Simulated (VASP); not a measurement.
```
NaF
1.0
    0.00000     2.31500     2.31500
    2.31500     0.00000     2.31500
    2.31500     2.31500     0.00000
Na F
1 1
Direct
  0.00000   0.00000   0.00000
  0.50000   0.50000   0.50000
```

Calculation: G0W0 on PBE orbitals, VASP's PBE PAW potentials (set 64) (plane waves; VASP). Numerical set-up: PREC = Normal, 500 eV cut-off, 6×6×6 Γ-centred mesh, Gaussian smearing of 0.010 eV, potentials Na_sv_GW F_GW_new.

The mesh is coarse and the basis finite, so the quasiparticle values are not converged.

**Question.** The job: NaF (rock salt), 2 atoms, G0W0@PBE, GW step only, starting from stored orbitals (128 bands, 18 of them corrected, 64 frequency points, 180 eV cut-off for the response), 500 eV, 6×6×6 Γ-centred mesh. Roughly how much core time does it take on a busy server core?

**Answer.** About 40 core-minutes (one run on a shared machine, a rough figure). It had 16 irreducible k-points, 128 bands and up to 641 plane waves. The time leaves out the earlier run that made the orbitals.

The compound is NaF in the rock salt structure. The cell was not relaxed at this level.
